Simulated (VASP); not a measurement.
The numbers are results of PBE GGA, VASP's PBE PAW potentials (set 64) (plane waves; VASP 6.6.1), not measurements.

VASP input:

### POSCAR
```
KBr
1.0
  0.0000000000   3.3925460000   3.3048170000
  3.2931510000   0.0000000000   3.3048170000
  3.2931510000   3.3925460000   0.0000000000
K Br
1 1
Cartesian
  0.0000000000   0.0000000000   0.0000000000
  3.3549766169   3.3925460000   3.3048170000
```

**KPOINTS**
```
Automatic mesh
0
Gamma
6 6 6
0 0 0
```

INCAR:
```
SYSTEM=KBr
PREC=Accurate; ENCUT=400; LREAL=.FALSE.
LASPH=.TRUE.
EDIFF=1E-6; NELM=100; ALGO=Normal
LMAXMIX=4
ISMEAR=0; SIGMA=0.05
GGA=PE
ISIF=2
LWAVE=.FALSE.; LCHARG=.FALSE.
```

POTCAR, in this order: K_sv Br (PBE.64 set). Program: vasp_std.

The resulting files:

**OSZICAR**
```
       N       E                     dE             d eps       ncg     rms          rms(c)
DAV:   1     0.901051893394E+02    0.90105E+02   -0.60642E+03  1104   0.955E+02
DAV:   2    -0.102059966769E+01   -0.91126E+02   -0.85852E+02  1436   0.238E+02
DAV:   3    -0.622021427319E+01   -0.51996E+01   -0.51780E+01  1432   0.541E+01
DAV:   4    -0.639448741322E+01   -0.17427E+00   -0.17408E+00  1820   0.889E+00
DAV:   5    -0.639580237877E+01   -0.13150E-02   -0.13149E-02  1452   0.842E-01    0.302E+00
DAV:   6    -0.621722764017E+01    0.17857E+00   -0.29120E-01  1344   0.279E+00    0.220E+00
DAV:   7    -0.620477860050E+01    0.12449E-01   -0.13962E-01  1380   0.214E+00    0.103E+00
DAV:   8    -0.621443521215E+01   -0.96566E-02   -0.15843E-02  1504   0.103E+00    0.127E-01
DAV:   9    -0.621508077267E+01   -0.64556E-03   -0.78838E-04  1444   0.187E-01    0.834E-02
DAV:  10    -0.621555317297E+01   -0.47240E-03   -0.55971E-04  1272   0.166E-01    0.185E-02
DAV:  11    -0.621555824203E+01   -0.50691E-05   -0.18892E-05  1600   0.265E-02    0.417E-03
DAV:  12    -0.621556199802E+01   -0.37560E-05   -0.40870E-06  1324   0.162E-02    0.476E-03
DAV:  13    -0.621556203263E+01   -0.34606E-07   -0.36248E-07  1072   0.391E-03
   1 F= -.62155620E+01 E0= -.62155620E+01  d E =-.452115E-19
```

### OUTCAR
```
------------------------ aborting loop because EDIFF is reached ----------------------------------------
  FORCE on cell =-STRESS in cart. coord.  units (eV):
  Direction    XX          YY          ZZ          XY          YZ          ZX
  --------------------------------------------------------------------------------------
  Total        0.3347985     -0.0789582      0.2455549      0.0000000      0.0000000      0.0000000
  in kB        7.2640572     -1.7131401      5.3277560      0.0000000      0.0000000      0.0000000
  external PRESSURE =       3.6262244 kB  Pullay stress =       0.0000000 kB
  volume of cell :       73.84
      direct lattice vectors                 reciprocal lattice vectors
     0.000000000  3.392546000  3.304817000    -0.151830268  0.147381937  0.151294308
     3.293151000  0.000000000  3.304817000     0.151830268 -0.147381937  0.151294308
     3.293151000  3.392546000  0.000000000     0.151830268  0.147381937 -0.151294308
  FREE ENERGIE OF THE ION-ELECTRON SYSTEM (eV)
  ---------------------------------------------------
  free  energy   TOTEN  =        -6.2155620326 eV

  energy  without entropy=       -6.2155620326  energy(sigma->0) =       -6.21556203
```
(Selected blocks of OUTCAR.)

The compound is KBr in the rock salt structure. The cell was not relaxed at this level, atoms are displaced from their ideal sites.
